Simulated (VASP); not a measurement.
Cr (space group Im-3m): the measured cell of entry 9008531 of the Crystallography Open Database is

```yaml
crystal:
  lattice:
    - [-1.44195, 1.44195, 1.44195]
    - [1.44195, -1.44195, 1.44195]
    - [1.44195, 1.44195, -1.44195]
  atoms:
    - { symbol: Cr, position: [0.00000, 0.00000, 0.00000] }
```

Computed with PBEsol GGA, VASP's PBE PAW potentials (set 64) (plane waves; VASP). Run with 400 eV cut-off, 20×20×20 Γ-centred mesh, tetrahedra with Blöchl corrections, potentials Cr_pv.

The one-atom cell can't hold chromium's antiferromagnetic order, which the calculation therefore leaves out. It is for a static lattice at zero pressure; the measurement, whose temperature isn't given here, holds thermal and zero-point expansion. The entry's conditions were not checked, so it may have been measured under pressure.

### Question
How far does the relaxed conventional cell lie from the measured one?

### Answer

```csv
,measured,computed,difference
a (Å),2.884,2.808,-2.6 %
V (Å³/atom),11.99,11.07,-7.7 %
```

The structure comes from a measured Cr entry (Im-3m) of the Crystallography Open Database, whose conditions weren't checked. It was relaxed first, which changed the volume by -8 %. Symmetry was kept, so distortions that lower it aren't found.
